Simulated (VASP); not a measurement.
Calculation: LDA (Ceperley-Alder, Perdew-Zunger) with spin-orbit coupling, VASP's LDA PAW potentials (set 64) (plane waves; VASP).

Input for VASP

File POSCAR:
```
KIO3
1
    3.1527970000     1.8202680000     2.6647140000
   -3.1527970000     1.8202680000     2.6647140000
    0.0000000000    -3.6405360000     2.6647140000
K I O
1 1 3
Direct
  0.0083300000   0.0083300000   0.0083300000
  0.5068500000   0.5068500000   0.5068500000
  0.5454150000   0.5454150000   0.0990900000
  0.0990900000   0.5454150000   0.5454150000
  0.5454150000   0.0990900000   0.5454150000
```

### KPOINTS
```
Automatic mesh
0
Gamma
5 5 5
0 0 0
```

### INCAR
```
SYSTEM=KIO3
PREC=Accurate; ENCUT=400; LREAL=.False.
LASPH=.True.
EDIFF=1E-6; NELM=100; ALGO=Normal
LMAXMIX=4
ISMEAR=0; SIGMA=0.01
GGA_COMPAT=.False.
MAGMOM=0.0 0.0 0.0 0.0 0.0 0.0 0.0 0.0 0.0 0.0 0.0 0.0 0.0 0.0 0.0
LSORBIT=.True.; LNONCOLLINEAR=.True.
ISIF=2
LWAVE=.False.; LCHARG=.False.; LORBIT=11
```

POTCAR, in this order: K_sv I O (LDA.64 set). Program: vasp_ncl.

At this cut-off the stress carries a Pulay error, which pulls relaxed volumes low.

Question: Predict the energy per atom (σ→0), pressure.

Answer: 
- energy per atom (σ→0): -5.069 eV/atom
- pressure: -9.26 GPa

**OSZICAR**
```
...
DAV:  10    -0.253482731569E+02   -0.55749E-03   -0.10269E-02  3528   0.556E-01    0.160E+00
DAV:  11    -0.253471438966E+02    0.11293E-02   -0.25142E-03  3310   0.349E-01    0.633E-01
DAV:  12    -0.253471897550E+02   -0.45858E-04   -0.49949E-04  3440   0.143E-01    0.260E-01
DAV:  13    -0.253471639239E+02    0.25831E-04   -0.27051E-05  4240   0.334E-02    0.170E-01
DAV:  14    -0.253471417401E+02    0.22184E-04   -0.56186E-05  3320   0.456E-02    0.149E-01
DAV:  15    -0.253471401449E+02    0.15952E-05   -0.13095E-05  3654   0.228E-02    0.280E-02
DAV:  16    -0.253471399426E+02    0.20230E-06   -0.18932E-06  2616   0.907E-03
   1 F= -.25347140E+02 E0= -.25347140E+02  d E =-.461061E-18  mag=     0.0000     0.0000    -0.0000
```

The structure comes from a computed database's KIO3 entry (R3m); how it stands against other phases isn't given here. The cell was not relaxed at this level. The run is one of a series of settings (GGA_COMPAT = .FALSE., LNONCOLLINEAR = .TRUE., LSORBIT = .TRUE., MAGMOM = 0.0 0.0 0.0 0.0 0.0 0.0 0.0 0.0 0.0 0.0 0.0 0.0 0.0 0.0 0.0, program vasp_ncl against the base run), some of them coarse on purpose.
